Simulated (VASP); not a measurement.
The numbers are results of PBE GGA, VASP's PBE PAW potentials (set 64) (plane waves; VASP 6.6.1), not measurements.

The input files of a VASP run:

**INCAR**
```
EDIFF = 1E-5   ! SCF stop (eV)
NELM = 100
NELMIN = 4
LREAL = Auto   ! projection in real space or not
ISPIN = 2   ! spin-polarised
NELECT = 638.0
NUPDOWN = 2
LMAXMIX = 4   ! l cut-off of mixed one-centre charges
ISIF = 2   ! forces and stress, cell fixed
PREC = Normal
ENCUT = 400   ! plane-wave cut-off (eV)
EDIFFG = -0.03   ! ionic stop
LCHARG = F
ISYM = 0
SIGMA = 0.05   ! width (eV)
NSW = 70   ! most ionic steps
LORBIT = 10
ISMEAR = 0   ! Gaussian
ALGO = Fast
IBRION = 2   ! conjugate gradients
SYSTEM = Zn35FO35
LASPH = T   ! aspherical one-centre terms
MAGMOM = 71*0.0282
LWAVE = T
GGA = PE
```

### POSCAR
```
Zn35FO35
1.0
  4.9323206973  -8.5430314063   0.0000000000
  4.9323206973   8.5430314063   0.0000000000
  0.0000000000   0.0000000000  10.5847754337
Zn O F
35 35 1
direct
  0.2222220000   0.1111110000   0.2500000000
  0.1111110000   0.2222220000   0.0000000000
  0.2222220000   0.1111110000   0.7500000000
  0.1111110000   0.2222220000   0.5000000000
  0.2222220000   0.4444440000   0.2500000000
  0.1111110000   0.5555560000   0.0000000000
  0.2222220000   0.4444440000   0.7500000000
  0.1111110000   0.5555560000   0.5000000000
  0.2222220000   0.7777780000   0.2500000000
  0.1111110000   0.8888890000   0.0000000000
  0.2222220000   0.7777780000   0.7500000000
  0.1111110000   0.8888890000   0.5000000000
  0.5555560000   0.1111110000   0.2500000000
  0.4444440000   0.2222220000   0.0000000000
  0.5555560000   0.1111110000   0.7500000000
  0.5555560000   0.4444440000   0.2500000000
  0.4444440000   0.5555560000   0.0000000000
  0.5555560000   0.4444440000   0.7500000000
  0.4444440000   0.5555560000   0.5000000000
  0.5555560000   0.7777780000   0.2500000000
  0.4444440000   0.8888890000   0.0000000000
  0.5555560000   0.7777780000   0.7500000000
  0.4444440000   0.8888890000   0.5000000000
  0.8888890000   0.1111110000   0.2500000000
  0.7777780000   0.2222220000   0.0000000000
  0.8888890000   0.1111110000   0.7500000000
  0.7777780000   0.2222220000   0.5000000000
  0.8888890000   0.4444440000   0.2500000000
  0.7777780000   0.5555560000   0.0000000000
  0.8888890000   0.4444440000   0.7500000000
  0.7777780000   0.5555560000   0.5000000000
  0.8888890000   0.7777780000   0.2500000000
  0.7777780000   0.8888890000   0.0000000000
  0.8888890000   0.7777780000   0.7500000000
  0.7777780000   0.8888890000   0.5000000000
  0.2228780000   0.1087840000   0.4370080000
  0.1111110000   0.2222220000   0.1910000000
  0.2222220000   0.1111110000   0.9410000000
  0.1111110000   0.2222220000   0.6910000000
  0.2222220000   0.4444440000   0.4410000000
  0.1111110000   0.5555560000   0.1910000000
  0.2222220000   0.4444440000   0.9410000000
  0.1111110000   0.5555560000   0.6910000000
  0.2222220000   0.7777780000   0.4410000000
  0.1111110000   0.8888890000   0.1910000000
  0.2222220000   0.7777780000   0.9410000000
  0.1111110000   0.8888890000   0.6910000000
  0.5559120000   0.1106390000   0.4432530000
  0.4444440000   0.2222220000   0.1910000000
  0.5555560000   0.1111110000   0.9410000000
  0.4460980000   0.2213810000   0.6871910000
  0.4444440000   0.5555560000   0.1910000000
  0.5555560000   0.4444440000   0.9410000000
  0.4444440000   0.5555560000   0.6910000000
  0.5555560000   0.7777780000   0.4410000000
  0.4444440000   0.8888890000   0.1910000000
  0.5555560000   0.7777780000   0.9410000000
  0.4444440000   0.8888890000   0.6910000000
  0.8888890000   0.1111110000   0.4410000000
  0.7777780000   0.2222220000   0.1910000000
  0.8888890000   0.1111110000   0.9410000000
  0.7777780000   0.2222220000   0.6910000000
  0.8888890000   0.4444440000   0.4410000000
  0.7777780000   0.5555560000   0.1910000000
  0.8888890000   0.4444440000   0.9410000000
  0.7777780000   0.5555560000   0.6910000000
  0.8888890000   0.7777780000   0.4410000000
  0.7777780000   0.8888890000   0.1910000000
  0.8888890000   0.7777780000   0.9410000000
  0.7777780000   0.8888890000   0.6910000000
  0.5596100000   0.4456830000   0.4371690000
```

File KPOINTS:
```
Regular mesh
0
Gamma
  1 1 1
```

POTCAR, in this order: Zn O F (PBE.64 set). Program: vasp_gam.

Output

### OSZICAR
```
...
RMM:   6    -0.311655440309E+03    0.18488E-03   -0.99555E-04  1536   0.515E-02    0.648E-02
RMM:   7    -0.311655456264E+03   -0.15955E-04   -0.18485E-04  1496   0.282E-02    0.386E-02
RMM:   8    -0.311655455146E+03    0.11181E-05   -0.43194E-05  1087   0.112E-02
   6 F= -.31165546E+03 E0= -.31164634E+03  d E =-.366092E-01  mag=     2.0000
       N       E                     dE             d eps       ncg     rms          rms(c)
DAV:   1    -0.311556982046E+03    0.98474E-01   -0.46382E+01  1560   0.124E+01    0.112E+00
RMM:   2    -0.311667659606E+03   -0.11068E+00   -0.11705E+00  1557   0.189E+00    0.682E-01
RMM:   3    -0.311670992305E+03   -0.33327E-02   -0.11834E-01  1568   0.692E-01    0.499E-01
RMM:   4    -0.311670973135E+03    0.19170E-04   -0.14649E-02  1565   0.249E-01    0.406E-01
RMM:   5    -0.311670096468E+03    0.87667E-03   -0.30749E-03  1541   0.111E-01    0.234E-01
RMM:   6    -0.311669722923E+03    0.37354E-03   -0.19541E-03  1540   0.714E-02    0.865E-02
RMM:   7    -0.311669750464E+03   -0.27541E-04   -0.34676E-04  1537   0.386E-02    0.531E-02
RMM:   8    -0.311669747584E+03    0.28803E-05   -0.80688E-05  1218   0.155E-02
   7 F= -.31166975E+03 E0= -.31166105E+03  d E =-.509016E-01  mag=     2.0000
       N       E                     dE             d eps       ncg     rms          rms(c)
DAV:   1    -0.311592922869E+03    0.76828E-01   -0.32728E+01  1568   0.102E+01    0.101E+00
RMM:   2    -0.311691916876E+03   -0.98994E-01   -0.10418E+00  1550   0.168E+00    0.527E-01
RMM:   3    -0.311694205020E+03   -0.22881E-02   -0.97160E-02  1569   0.618E-01    0.354E-01
RMM:   4    -0.311694294872E+03   -0.89852E-04   -0.12082E-02  1558   0.217E-01    0.334E-01
RMM:   5    -0.311693654092E+03    0.64078E-03   -0.23061E-03  1542   0.956E-02    0.174E-01
RMM:   6    -0.311693424801E+03    0.22929E-03   -0.12672E-03  1539   0.566E-02    0.711E-02
RMM:   7    -0.311693452379E+03   -0.27578E-04   -0.23383E-04  1505   0.286E-02    0.475E-02
RMM:   8    -0.311693442607E+03    0.97719E-05   -0.47408E-05  1096   0.128E-02
   8 F= -.31169344E+03 E0= -.31168509E+03  d E =-.236950E-01  mag=     2.0000
       N       E                     dE             d eps       ncg     rms          rms(c)
DAV:   1    -0.311656645128E+03    0.36807E-01   -0.13092E+01  1640   0.645E+00    0.630E-01
RMM:   2    -0.311695722067E+03   -0.39077E-01   -0.41114E-01  1556   0.105E+00    0.339E-01
RMM:   3    -0.311696483534E+03   -0.76147E-03   -0.38208E-02  1563   0.388E-01    0.240E-01
RMM:   4    -0.311696531585E+03   -0.48051E-04   -0.48385E-03  1560   0.137E-01    0.211E-01
RMM:   5    -0.311696243917E+03    0.28767E-03   -0.97912E-04  1541   0.615E-02    0.112E-01
RMM:   6    -0.311696154440E+03    0.89477E-04   -0.52094E-04  1529   0.362E-02    0.466E-02
RMM:   7    -0.311696166372E+03   -0.11932E-04   -0.93783E-05  1281   0.182E-02    0.305E-02
RMM:   8    -0.311696162985E+03    0.33874E-05   -0.19864E-05   974   0.847E-03
   9 F= -.31169616E+03 E0= -.31168803E+03  d E =-.264154E-01  mag=     2.0000
       N       E                     dE             d eps       ncg     rms          rms(c)
DAV:   1    -0.311677368852E+03    0.18798E-01   -0.99167E+00  1568   0.585E+00    0.577E-01
RMM:   2    -0.311706089308E+03   -0.28720E-01   -0.30473E-01  1561   0.971E-01    0.341E-01
RMM:   3    -0.311706838998E+03   -0.74969E-03   -0.30863E-02  1562   0.357E-01    0.193E-01
RMM:   4    -0.311706742162E+03    0.96836E-04   -0.34219E-03  1547   0.125E-01    0.174E-01
RMM:   5    -0.311706617724E+03    0.12444E-03   -0.71619E-04  1540   0.572E-02    0.859E-02
RMM:   6    -0.311706591484E+03    0.26240E-04   -0.35639E-04  1534   0.324E-02    0.394E-02
RMM:   7    -0.311706592653E+03   -0.11689E-05   -0.44581E-05  1105   0.133E-02
  10 F= -.31170659E+03 E0= -.31169861E+03  d E =-.104297E-01  mag=     2.0000
       N       E                     dE             d eps       ncg     rms          rms(c)
DAV:   1    -0.311703500574E+03    0.30909E-02   -0.11880E+00  1680   0.202E+00    0.208E-01
RMM:   2    -0.311706952369E+03   -0.34518E-02   -0.36707E-02  1565   0.337E-01    0.122E-01
RMM:   3    -0.311707042929E+03   -0.90560E-04   -0.37223E-03  1572   0.125E-01    0.651E-02
RMM:   4    -0.311707034255E+03    0.86743E-05   -0.40864E-04  1535   0.430E-02    0.494E-02
RMM:   5    -0.311707022638E+03    0.11617E-04   -0.88734E-05  1332   0.204E-02    0.269E-02
RMM:   6    -0.311707022466E+03    0.17273E-06   -0.29800E-05  1030   0.981E-03
  11 F= -.31170702E+03 E0= -.31169917E+03  d E =-.108595E-01  mag=     2.0000
       N       E                     dE             d eps       ncg     rms          rms(c)
DAV:   1    -0.311701626879E+03    0.53958E-02   -0.33446E+00  1576   0.348E+00    0.339E-01
RMM:   2    -0.311710373081E+03   -0.87462E-02   -0.92636E-02  1561   0.574E-01    0.223E-01
RMM:   3    -0.311710681735E+03   -0.30865E-03   -0.10143E-02  1570   0.215E-01    0.145E-01
RMM:   4    -0.311710671879E+03    0.98556E-05   -0.12042E-03  1554   0.768E-02    0.111E-01
RMM:   5    -0.311710600874E+03    0.71005E-04   -0.24976E-04  1516   0.347E-02    0.516E-02
RMM:   6    -0.311710598414E+03    0.24599E-05   -0.10025E-04  1379   0.175E-02    0.330E-02
RMM:   7    -0.311710598812E+03   -0.39797E-06   -0.17642E-05   962   0.854E-03
  12 F= -.31171060E+03 E0= -.31170287E+03  d E =-.357635E-02  mag=     2.0000
       N       E                     dE             d eps       ncg     rms          rms(c)
DAV:   1    -0.311709089618E+03    0.15088E-02   -0.62329E-01  1600   0.150E+00    0.153E-01
RMM:   2    -0.311710733265E+03   -0.16436E-02   -0.17446E-02  1564   0.249E-01    0.985E-02
RMM:   3    -0.311710794601E+03   -0.61336E-04   -0.19077E-03  1566   0.934E-02    0.625E-02
RMM:   4    -0.311710795345E+03   -0.74389E-06   -0.23241E-04  1513   0.336E-02    0.485E-02
RMM:   5    -0.311710783937E+03    0.11408E-04   -0.45486E-05  1132   0.151E-02    0.217E-02
RMM:   6    -0.311710783694E+03    0.24325E-06   -0.17118E-05   962   0.741E-03
  13 F= -.31171078E+03 E0= -.31170312E+03  d E =-.376123E-02  mag=     2.0000
       N       E                     dE             d eps       ncg     rms          rms(c)
DAV:   1    -0.311708743602E+03    0.20403E-02   -0.15849E+00  1576   0.235E+00    0.217E-01
RMM:   2    -0.311712112867E+03   -0.33693E-02   -0.35900E-02  1570   0.364E-01    0.168E-01
RMM:   3    -0.311712254044E+03   -0.14118E-03   -0.41561E-03  1571   0.134E-01    0.112E-01
RMM:   4    -0.311712238402E+03    0.15642E-04   -0.50745E-04  1548   0.476E-02    0.698E-02
RMM:   5    -0.311712215565E+03    0.22838E-04   -0.17885E-04  1463   0.246E-02    0.648E-02
RMM:   6    -0.311712196860E+03    0.18705E-04   -0.43452E-05  1105   0.123E-02    0.203E-02
RMM:   7    -0.311712200117E+03   -0.32574E-05   -0.12979E-05   937   0.734E-03
  14 F= -.31171220E+03 E0= -.31170450E+03  d E =-.141642E-02  mag=     2.0000
       N       E                     dE             d eps       ncg     rms          rms(c)
DAV:   1    -0.311711899526E+03    0.29733E-03   -0.15032E-01  1712   0.725E-01    0.698E-02
RMM:   2    -0.311712224277E+03   -0.32475E-03   -0.34702E-03  1566   0.113E-01    0.510E-02
RMM:   3    -0.311712239501E+03   -0.15224E-04   -0.40417E-04  1556   0.416E-02    0.353E-02
RMM:   4    -0.311712238928E+03    0.57353E-06   -0.51661E-05  1133   0.150E-02
  15 F= -.31171224E+03 E0= -.31170448E+03  d E =-.145523E-02  mag=     2.0000
       N       E                     dE             d eps       ncg     rms          rms(c)
DAV:   1    -0.311711149663E+03    0.10898E-02   -0.11398E+00  1576   0.198E+00    0.167E-01
RMM:   2    -0.311713165467E+03   -0.20158E-02   -0.21281E-02  1576   0.282E-01    0.121E-01
RMM:   3    -0.311713301410E+03   -0.13594E-03   -0.26792E-03  1565   0.104E-01    0.914E-02
RMM:   4    -0.311713296720E+03    0.46902E-05   -0.31875E-04  1541   0.370E-02    0.537E-02
RMM:   5    -0.311713287749E+03    0.89711E-05   -0.99339E-05  1328   0.182E-02
  16 F= -.31171329E+03 E0= -.31170529E+03  d E =-.104882E-02  mag=     2.0000
```

**OUTCAR**
```
------------------------ aborting loop because EDIFF is reached ----------------------------------------
  FORCE on cell =-STRESS in cart. coord.  units (eV):
  Direction    XX          YY          ZZ          XY          YZ          ZX
  --------------------------------------------------------------------------------------
  Total      -10.1196593    -10.5919790    -13.3537321      0.8442686     -0.0923969     -0.1269745
  in kB      -18.1761341    -19.0244776    -23.9849207      1.5164086     -0.1659560     -0.2280616
  external PRESSURE =     -20.3951775 kB  Pullay stress =       0.0000000 kB
  volume of cell :      892.02
      direct lattice vectors                 reciprocal lattice vectors
     4.932320697 -8.543031406  0.000000000     0.101372159 -0.058527234  0.000000000
     4.932320697  8.543031406  0.000000000     0.101372159  0.058527234  0.000000000
     0.000000000  0.000000000 10.584775434     0.000000000  0.000000000  0.094475316
  FREE ENERGIE OF THE ION-ELECTRON SYSTEM (eV)
  ---------------------------------------------------
  free  energy   TOTEN  =      -311.7132877485 eV

  energy  without entropy=     -311.6972929783  energy(sigma->0) =     -311.70529036

 total charge

# of ion       s       p       d       tot
------------------------------------------
    1        0.455   0.467   9.884  10.806
    2        0.452   0.462   9.891  10.805
    3        0.454   0.467   9.889  10.810
    4        0.459   0.477   9.885  10.821
    5        0.451   0.459   9.891  10.801
    6        0.451   0.458   9.891  10.801
    7        0.451   0.457   9.890  10.798
    8        0.452   0.459   9.891  10.802
    9        0.451   0.458   9.890  10.799
   10        0.452   0.462   9.892  10.806
   11        0.450   0.456   9.890  10.797
   12        0.457   0.471   9.887  10.814
   13        0.455   0.467   9.884  10.805
   14        0.446   0.446   9.887  10.779
   15        0.454   0.467   9.889  10.810
   16        0.449   0.439   9.891  10.779
   17        0.452   0.461   9.892  10.805
   18        0.455   0.470   9.892  10.817
   19        0.452   0.445   9.894  10.791
   20        0.450   0.456   9.890  10.795
   21        0.452   0.462   9.892  10.806
   22        0.451   0.458   9.891  10.800
   23        0.456   0.470   9.887  10.813
   24        0.449   0.454   9.886  10.790
   25        0.452   0.462   9.891  10.805
   26        0.451   0.460   9.890  10.800
   27        0.459   0.477   9.885  10.821
   28        0.451   0.459   9.891  10.801
   29        0.452   0.461   9.892  10.805
   30        0.451   0.457   9.890  10.798
   31        0.452   0.446   9.894  10.791
   32        0.450   0.456   9.890  10.796
   33        0.450   0.457   9.891  10.798
   34        0.451   0.459   9.891  10.801
   35        0.449   0.454   9.887  10.790
   36        1.583   3.431   0.000   5.014
   37        1.578   3.455   0.000   5.032
   38        1.578   3.457   0.000   5.035
   39        1.576   3.458   0.000   5.034
   40        1.577   3.461   0.000   5.037
   41        1.577   3.459   0.000   5.036
   42        1.576   3.459   0.000   5.036
   43        1.577   3.455   0.000   5.032
   44        1.576   3.456   0.000   5.032
   45        1.577   3.458   0.000   5.035
   46        1.576   3.458   0.000   5.035
   47        1.576   3.459   0.000   5.034
   48        1.583   3.431   0.000   5.014
   49        1.577   3.452   0.000   5.029
   50        1.578   3.457   0.000   5.035
   51        1.576   3.456   0.000   5.032
   52        1.577   3.460   0.000   5.037
   53        1.578   3.454   0.000   5.033
   54        1.576   3.459   0.000   5.035
   55        1.579   3.456   0.000   5.035
   56        1.577   3.458   0.000   5.035
   57        1.577   3.460   0.000   5.036
   58        1.576   3.459   0.000   5.034
   59        1.581   3.441   0.000   5.023
   60        1.578   3.455   0.000   5.032
   61        1.577   3.459   0.000   5.035
   62        1.576   3.458   0.000   5.034
   63        1.577   3.461   0.000   5.037
   64        1.577   3.460   0.000   5.037
   65        1.576   3.459   0.000   5.036
   66        1.576   3.459   0.000   5.035
   67        1.579   3.456   0.000   5.035
   68        1.577   3.457   0.000   5.034
   69        1.577   3.460   0.000   5.036
   70        1.576   3.458   0.000   5.034
   71        1.774   4.358   0.000   6.132
--------------------------------------------------
tot         72.806 141.401 346.138 560.345

 magnetization (x)

# of ion       s       p       d       tot
------------------------------------------
    1        0.006  -0.001   0.017   0.022
    2        0.008   0.000   0.004   0.012
    3        0.007   0.001   0.010   0.018
    4        0.004   0.000   0.022   0.027
    5        0.009   0.000   0.002   0.011
    6        0.009   0.000   0.001   0.011
    7        0.010   0.000   0.002   0.012
    8        0.009   0.000   0.002   0.010
    9        0.009   0.000   0.002   0.011
   10        0.008   0.000   0.002   0.011
...
```
(Selected blocks of OUTCAR.)

**CONTCAR**
```
Zn35FO35
   1.00000000000000
     4.9323206972999998   -8.5430314063000008    0.0000000000000000
     4.9323206972999998    8.5430314063000008    0.0000000000000000
     0.0000000000000000    0.0000000000000000   10.5847754337000008
  Zn              O               F
    35    35     1
Direct
     0.2239126131498731    0.1119478903490401    0.2522264466522883
     0.1109931311964967    0.2211571325442270    0.0000472048398668
     0.2248929715586480    0.1111350722900916    0.7463417734301258
     0.1132895305603284    0.2203874473516718    0.5022450282539325
     0.2212084003819908    0.4431763106009968    0.2499434057194513
     0.1113576058796728    0.5558993699234427    0.0014871680095429
     0.2218905051866527    0.4435746482391823    0.7521633967770770
     0.1107413520190664    0.5544858901467268    0.5012702703624357
     0.2225036384802338    0.7782591752847502    0.2508962335436531
     0.1113385463475241    0.8889132387827982    0.0005587190619463
     0.2223934327150300    0.7779679191585458    0.7504918566650736
     0.1145525149266368    0.8921058840458281    0.4999840920431698
     0.5548061885666731    0.1119945654552000    0.2523843035985243
     0.4433004022048426    0.2199002167464434    0.9918665090182409
     0.5532649044361643    0.1111656607925072    0.7464721283297144
     0.5542050361939109    0.4414892697549856    0.2344483724593550
     0.4441561385650410    0.5565254346208458    0.0005797695611266
     0.5537511870943951    0.4405657388213115    0.7504165152884947
     0.4357432355693002    0.5613466796933403    0.5058735835067923
     0.5556145271051715    0.7792927613104766    0.2515761841999463
     0.4443353685255740    0.8889581044684629    0.0006648926378426
     0.5564746441328154    0.7788627562718922    0.7518229484871105
     0.4445271124841960    0.8921494411419818    0.5000068897214076
     0.8895182634776180    0.1122690470273743    0.2518288052293114
     0.7769990548579576    0.2211620446329945    0.0002692629755571
     0.8888368637387786    0.1108744651579514    0.7510188742220328
     0.7743679305982688    0.2204882744579428    0.5022587258979396
     0.8889228667447457    0.4432844806237933    0.2500038496181540
     0.7792816192650616    0.5566139991726736    0.0006262690662209
     0.8887145105659160    0.4436396660455558    0.7522699855230678
     0.7927075125138515    0.5614868351602547    0.5059167694762964
     0.8904916011970264    0.7793232439660920    0.2515376451049607
     0.7779219234853469    0.8890727929008451    0.0022390300699079
     0.8891555873394976    0.7788336689699015    0.7517428987301752
     0.7781827744422147    0.8894804288720435    0.5000861604525603
     0.2015503708169711    0.1010980641506678    0.4336548884507646
     0.1107672326493035    0.2222519081192542    0.1890517553332184
     0.2189521395497015    0.1090382414506255    0.9396196353068376
     0.1106069317469431    0.2225126765918645    0.6909803646841570
     0.2214065359342024    0.4429031772166740    0.4399076589843312
     0.1110462422695069    0.5552102968482865    0.1909831946106195
     0.2221649392781031    0.4446259433575166    0.9410777051030003
     0.1107727304009654    0.5546104182376512    0.6905434525939659
     0.2213533300476068    0.7757159680241825    0.4408589030132110
     0.1109484117021900    0.8877326319116476    0.1893277502759287
     0.2219702076270730    0.7771507511382959    0.9398269236697062
     0.1094348950123868    0.8866963369288113    0.6897745745267871
     0.5667720381322026    0.1012341602100551    0.4337469404419173
     0.4433467668984095    0.2199331160060800    0.1858539008590569
     0.5569638878307213    0.1091465038117386    0.9397353332041591
     0.4447487454146242    0.2225129631571501    0.7097335547214372
     0.4440586183594857    0.5558226591889509    0.1915290925329259
     0.5570792877417372    0.4471693437001938    0.9437964738789411
     0.4451248120512087    0.5555404011463959    0.6913439654652792
     0.5555569600068471    0.7762083597008880    0.4407601457597470
     0.4435513107213748    0.8877430854856099    0.1894425959530632
     0.5562266260029032    0.7780377506645907    0.9408716845560608
     0.4440570166819068    0.8867277907450074    0.6898094767621231
     0.8897170081902186    0.1122365850561145    0.4413448087281467
     0.7782494285330658    0.2222950310265614    0.1892096946145039
     0.8886124375710952    0.1104910140678619    0.9403154326693716
     0.7788815182946051    0.2226439328662673    0.6909934121659042
     0.8885259820489595    0.4430144049988875    0.4399063490816811
     0.7786967837911312    0.5559060446173614    0.1915441224338689
     0.8893047623426589    0.4446303450017463    0.9411814946535966
     0.7773756281393575    0.5555523945337004    0.6913642183665482
     0.8877010361066398    0.7763350915375670    0.4407376659884114
     0.7779866569527480    0.8892015180447111    0.1917573387800105
     0.8885749447167022    0.7780244664846263    0.9407732133985798
     0.7778018131879999    0.8888088401198792    0.6897550933900851
     0.5680344677419198    0.4688252290704056    0.4319422165088239
```

At this cut-off the stress carries a Pulay error, which pulls relaxed volumes low. The cell is charged, with a uniform compensating background. The supercell is sampled at Γ alone, which is coarse: total energies, pressure and levels can be off, energies of defects by several tenths of an eV.

The cell is a supercell with a defect, built from ZnO (wurtzite): F_O-vac_Zn, charge -1. NUPDOWN = 2 holds it in a triplet, which is an excited state here: at this charge the defect's acceptor levels can all be filled in pairs, and the run's highest filled spin-up level (1.49 eV) lies above an empty spin-down level (0.85 eV). The energy and relaxed geometry are those of this triplet, not of the closed-shell ground state.
